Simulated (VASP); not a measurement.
MoSeS, 3 atoms in the cell. The cell holds a slab with vacuum, 3 atoms: a = 3.185 Å, b = 3.185 Å, c = 21.229 Å, α = 90.00°, β = 90.00°, γ = 120.00°. The cell was built by a generator and needn't be a form met in nature.

```yaml
Program: VASP 6.6.1
Task: relaxation of cell and atoms
Functional: LDA
Potentials_or_basis: VASP PAW LDA potentials, release 64 (Mo_sv, S, Se)
Cutoff: 600 eV
k_mesh: 12 × 12 × 1
Occupations: gaussian, width 0.03 eV
Spin: collinear spin, ferromagnetic start
Starting_moments: "[1.0, 0.0, 0.0] μB"
Further_INCAR_settings: ALGO = Normal; EDIFF = 1e-07; AMIX = 0.2; BMIX = 0.0001; IBRION = 2; EDIFFG = -0.005; NSW = 90; ISIF = 3
```

Potentials or basis: VASP PAW LDA potentials, release 64 (Mo_sv, S, Se).

Run with:

```console
$ cat potpaw_LDA.64/Mo_sv/POTCAR potpaw_LDA.64/S/POTCAR potpaw_LDA.64/Se/POTCAR > POTCAR
$ mpirun -np 1 vasp_std > vasp.out
```

Hardware: 1 thread of Intel(R) Xeon(R) Platinum 8559C (Emerald Rapids) (shared host).

Question: How long does it take, and how much memory?

Answer: Wall time 6.3 min on 1 thread of Intel(R) Xeon(R) Platinum 8559C (Emerald Rapids), on a shared host, peak memory 0.4 GiB. Counts: scf iterations 43, k points 19, ion steps 5.
